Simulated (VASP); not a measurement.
Method: PBEsol GGA, VASP's PBE PAW potentials (set 64) (plane waves; VASP 6.6.1).

VASP input:

**POSCAR**
```
VN
1.0
  0.0000000000   2.0700000000   2.0700000000
  2.0700000000   0.0000000000   2.0700000000
  2.0700000000   2.0700000000   0.0000000000
V N
1 1
Direct
  0.0000000000   0.0000000000   0.0000000000
  0.5000000000   0.5000000000   0.5000000000
```

**KPOINTS**
```
Automatic mesh
0
Gamma
14 14 14
0 0 0
```

**INCAR**
```
! general
SYSTEM  = VN
PREC    = Accurate
ENCUT   = 530
LREAL   = .FALSE.
LASPH   = .TRUE.

! electronic loop
EDIFF   = 1E-6
NELM    = 100   ! most electronic steps
ALGO    = Normal
LMAXMIX = 4   ! l cut-off of mixed one-centre charges

! smearing
ISMEAR  = 1
SIGMA   = 0.1   ! width (eV)

! functional
GGA     = PS   ! PBEsol

! ions
IBRION  = 2   ! conjugate gradients
NSW     = 60
ISIF    = 3
EDIFFG  = -0.01

! output
LWAVE   = .FALSE.
LCHARG  = .FALSE.
```

POTCAR, in this order: V_sv N (PBE.64 set). Program: vasp_std.

The run wrote:

OUTCAR:
```
 ion  position               nearest neighbor table
   1  0.000  0.000  0.000-   2 2.07   2 2.07   2 2.07   2 2.07   2 2.07   2 2.07
   2  0.500  0.500  0.500-   1 2.07   1 2.07   1 2.07   1 2.07   1 2.07   1 2.07
  LATTYP: Found a face centered cubic cell.
 ALAT       =     4.1400000000
 Subroutine PRICEL returns:
 Original cell was already a primitive cell.
 Subroutine GETGRP returns: Found 48 space group operations
The static configuration has the point symmetry O_h .
The dynamic configuration has the point symmetry O_h .
 Subroutine INISYM returns: Found 48 space group operations
 Subroutine IBZKPT returns following result:
 Found    104 irreducible k-points:

 Following reciprocal coordinates:
            Coordinates               Weight
  0.000000  0.000000  0.000000      1.000000
  0.071429  0.000000  0.000000      8.000000
  0.142857  0.000000  0.000000      8.000000
  0.214286  0.000000  0.000000      8.000000
  0.285714  0.000000  0.000000      8.000000
  0.357143  0.000000  0.000000      8.000000
  0.428571  0.000000  0.000000      8.000000
  0.500000  0.000000  0.000000      4.000000
  0.071429  0.071429  0.000000      6.000000
...
```

OSZICAR:
```
       N       E                     dE             d eps       ncg     rms          rms(c)
DAV:   1     0.150654475447E+03    0.15065E+03   -0.10167E+04  2704   0.160E+03
DAV:   2    -0.179438256804E+02   -0.16860E+03   -0.16401E+03  2954   0.429E+02
DAV:   3    -0.256350168105E+02   -0.76912E+01   -0.75677E+01  2976   0.946E+01
DAV:   4    -0.257532853091E+02   -0.11827E+00   -0.11787E+00  3049   0.111E+01
DAV:   5    -0.257550346680E+02   -0.17494E-02   -0.17488E-02  3068   0.113E+00    0.301E+01
DAV:   6    -0.217081607556E+02    0.40469E+01   -0.32362E+01  3446   0.732E+01    0.987E+00
DAV:   7    -0.206842698138E+02    0.10239E+01   -0.84338E+00  3192   0.365E+01    0.953E+00
DAV:   8    -0.205741423526E+02    0.11013E+00   -0.10939E+00  2895   0.157E+01    0.223E+00
DAV:   9    -0.205223913065E+02    0.51751E-01   -0.13326E-01  3126   0.558E+00    0.361E-01
DAV:  10    -0.205218800163E+02    0.51129E-03   -0.83415E-03  2824   0.113E+00    0.315E-01
DAV:  11    -0.205215593664E+02    0.32065E-03   -0.88447E-04  2789   0.430E-01    0.430E-02
DAV:  12    -0.205215714807E+02   -0.12114E-04   -0.38442E-05  2744   0.937E-02    0.452E-02
DAV:  13    -0.205215641529E+02    0.73278E-05   -0.21823E-05  2754   0.705E-02    0.264E-03
DAV:  14    -0.205215641634E+02   -0.10516E-07   -0.77245E-07  1667   0.937E-03
   1 F= -.20521564E+02 E0= -.20521566E+02  d E =-.205216E+02
       N       E                     dE             d eps       ncg     rms          rms(c)
DAV:   1    -0.233138518562E+02   -0.27923E+01   -0.65995E+01  2729   0.126E+02    0.234E+01
DAV:   2    -0.208978014008E+02    0.24161E+01   -0.10037E+01  2719   0.529E+01    0.475E+00
DAV:   3    -0.205542950766E+02    0.34351E+00   -0.14024E+00  3155   0.136E+01    0.331E+00
DAV:   4    -0.204669946279E+02    0.87300E-01   -0.43222E-01  2884   0.101E+01    0.188E+00
DAV:   5    -0.204627595627E+02    0.42351E-02   -0.27872E-02  2714   0.283E+00    0.475E-01
DAV:   6    -0.204614923978E+02    0.12672E-02   -0.57370E-03  2754   0.116E+00    0.572E-02
DAV:   7    -0.204614755550E+02    0.16843E-04   -0.12064E-04  2934   0.159E-01    0.315E-02
DAV:   8    -0.204614747626E+02    0.79242E-06   -0.67519E-06  2904   0.377E-02
   2 F= -.20461475E+02 E0= -.20461578E+02  d E =0.600894E-01
       N       E                     dE             d eps       ncg     rms          rms(c)
DAV:   1    -0.217425890823E+02   -0.12811E+01   -0.26393E+01  2709   0.857E+01    0.142E+01
DAV:   2    -0.211045426861E+02    0.63805E+00   -0.80176E+00  2729   0.430E+01    0.510E+00
DAV:   3    -0.205835072345E+02    0.52104E+00   -0.12460E+00  3089   0.149E+01    0.196E+00
DAV:   4    -0.205644893033E+02    0.19018E-01   -0.19912E-01  2744   0.414E+00    0.688E-01
DAV:   5    -0.205604982589E+02    0.39910E-02   -0.14033E-02  3246   0.147E+00    0.538E-01
DAV:   6    -0.205603336149E+02    0.16464E-03   -0.79141E-03  2714   0.133E+00    0.364E-01
DAV:   7    -0.205597242934E+02    0.60932E-03   -0.19027E-03  2722   0.717E-01    0.415E-02
DAV:   8    -0.205597275619E+02   -0.32685E-05   -0.59095E-05  2714   0.959E-02    0.167E-02
DAV:   9    -0.205597277894E+02   -0.22747E-06   -0.11664E-05  3114   0.312E-02    0.752E-03
DAV:  10    -0.205597269373E+02    0.85204E-06   -0.42121E-06  2829   0.265E-02
   3 F= -.20559727E+02 E0= -.20559778E+02  d E =-.381628E-01
       N       E                     dE             d eps       ncg     rms          rms(c)
DAV:   1    -0.205599773943E+02   -0.24960E-03   -0.52815E-03  2709   0.117E+00    0.200E-01
DAV:   2    -0.205598117934E+02    0.16560E-03   -0.11350E-03  2709   0.542E-01    0.615E-02
DAV:   3    -0.205597481005E+02    0.63693E-04   -0.20515E-04  3085   0.183E-01    0.294E-02
DAV:   4    -0.205597413665E+02    0.67339E-05   -0.34287E-05  2929   0.795E-02    0.120E-02
DAV:   5    -0.205597413812E+02   -0.14696E-07   -0.19519E-06  1903   0.174E-02
   4 F= -.20559741E+02 E0= -.20559793E+02  d E =-.381772E-01
```

### OUTCAR
```
------------------------ aborting loop because EDIFF is reached ----------------------------------------
  FORCE on cell =-STRESS in cart. coord.  units (eV):
  Direction    XX          YY          ZZ          XY          YZ          ZX
  --------------------------------------------------------------------------------------
  Total        0.0027124      0.0027124      0.0027124      0.0000000      0.0000000      0.0000000
  in kB        0.2567308      0.2567308      0.2567308      0.0000000      0.0000000      0.0000000
  external PRESSURE =       0.2567308 kB  Pullay stress =       0.0000000 kB
  volume of cell :       16.93
      direct lattice vectors                 reciprocal lattice vectors
     0.000000000  2.037917483  2.037917483    -0.245348501  0.245348501  0.245348501
     2.037917483 -0.000000000  2.037917483     0.245348501 -0.245348501  0.245348501
     2.037917483  2.037917483  0.000000000     0.245348501  0.245348501 -0.245348501
  FREE ENERGIE OF THE ION-ELECTRON SYSTEM (eV)
  ---------------------------------------------------
  free  energy   TOTEN  =       -20.5597413812 eV

  energy  without entropy=      -20.5598958337  energy(sigma->0) =      -20.55979287

 reached required accuracy - stopping structural energy minimisation
```
(Selected blocks of OUTCAR.)

### CONTCAR
```
VN
   1.00000000000000
     0.0000000000000000    2.0379174826595592    2.0379174826595592
     2.0379174826595592   -0.0000000000000000    2.0379174826595592
     2.0379174826595592    2.0379174826595592    0.0000000000000000
  V               N
     1     1
Direct
     1.0000000000000000    0.0000000000000000    1.0000000000000000
     0.5000000000000000    0.5000000000000000    0.5000000000000000
```

Energy and stress use the plane-wave basis of the starting cell.

The compound is VN in the rock salt structure, which distorts at low temperature. This run relaxes it. Symmetry was kept, so distortions that lower it aren't found. The run is not spin-polarised, so no magnetic state was tried. VASP warned that the highest band is occupied, so more bands are needed.
